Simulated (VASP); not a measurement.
Here is the system:

```yaml
crystal:
  lattice:
    - [0.00000, 3.11287, 3.11287]
    - [3.11287, 0.00000, 3.11287]
    - [3.11287, 3.11287, 0.00000]
  atoms:
    - { symbol: Ba, position: [0.99909, 0.00379, 0.99221] }
    - { symbol: F, position: [0.25411, 0.24528, 0.25553] }
    - { symbol: F, position: [0.74679, 0.75093, 0.75227] }
```

The numbers are results of PBE GGA, VASP's PBE PAW potentials (set 64) (plane waves; VASP), not measurements. Run with 400 eV cut-off, 6×6×6 Γ-centred mesh, Gaussian smearing of 0.020 eV, potentials Ba_sv F.

At this cut-off the stress carries a Pulay error, which pulls relaxed volumes low.

**Question.** Give the force on each atom (eV/Å).

**Answer.** 
| atom | Fx | Fy | Fz |
|---|---|---|---|
| Ba1 | 0.071 | 0.148 | -0.052 |
| F2 | -0.024 | -0.143 | 0.020 |
| F3 | -0.047 | -0.005 | 0.031 |

**Question.** Give the stress tensor in GPa (positive for a compressed cell).

**Answer.** 
```
-4.33  -0.01  -0.27
-0.01  -4.35   0.04
-0.27   0.04  -4.33
```
The pressure is its mean diagonal, -4.34 GPa.

The structure comes from a computed database's BaF2 entry; how it stands against other phases isn't given here. The cell was not relaxed at this level, atoms are displaced from their ideal sites.
